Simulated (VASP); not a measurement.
OSZICAR of a VASP run on Ir:

**OSZICAR**
```
       N       E                     dE             d eps       ncg     rms          rms(c)
DAV:   1    -0.100066723725E+03   -0.10007E+03   -0.14744E-04  3944   0.107E-01    0.553E-02
DAV:   2    -0.100066922595E+03   -0.19887E-03   -0.13681E-03  4104   0.302E-01    0.140E-01
DAV:   3    -0.100066688635E+03    0.23396E-03   -0.72605E-04  4352   0.222E-01    0.287E-02
DAV:   4    -0.100066681083E+03    0.75528E-05   -0.50013E-05  3824   0.457E-02    0.740E-03
DAV:   5    -0.100066680624E+03    0.45857E-06   -0.45361E-06  2104   0.172E-02
   1 F= -.10006668E+03 E0= -.10006345E+03  d E =-.967732E-02
```

**Question.** Which electronic solver shows in the log?

**Answer.** It is blocked Davidson (ALGO = Normal, or the opening steps of other solvers). The INCAR had ALGO = Normal.

**Question.** Can the final energy be trusted as converged?

**Answer.** The calculation finished and met its thresholds. It stopped with EDIFF = 1E-6, NELM = 100 (PBE GGA, plane waves, VASP's PBE PAW potentials (set 64)).

The cell is a thin slab with vacuum, built from Ir (fcc): (211) face.
